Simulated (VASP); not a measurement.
**SiS$_{2}$ (space group I-42d): computed properties**

Level of theory: PBE GGA with D3 dispersion (Becke-Johnson damping), VASP's PBE PAW potentials (set 64) (plane waves; VASP).

For SiS2, the space group is I-42d (122). The cell is a = b = 5.4169 Å, c = 8.6891 Å, α = β = γ = 90.00° and the volume per atom comes out as 21.25 Å^3/atom. The density is 2.40 g/cm³.

```
S2Si
1.0
   -2.70843     2.70843     4.34455
    2.70843    -2.70843     4.34455
    2.70843     2.70843    -4.34455
S Si
4 2
Direct
  0.37500   0.35612   0.48112
  0.64388   0.12500   0.01888
  0.87500   0.89388   0.51888
  0.10612   0.62500   0.98112
  0.00000   0.00000   0.00000
  0.75000   0.25000   0.50000
```

The structure comes from a measured SiS2 entry (I-42d) of the Crystallography Open Database, whose conditions weren't checked. It was relaxed first. Symmetry was kept, so distortions that lower it aren't found.
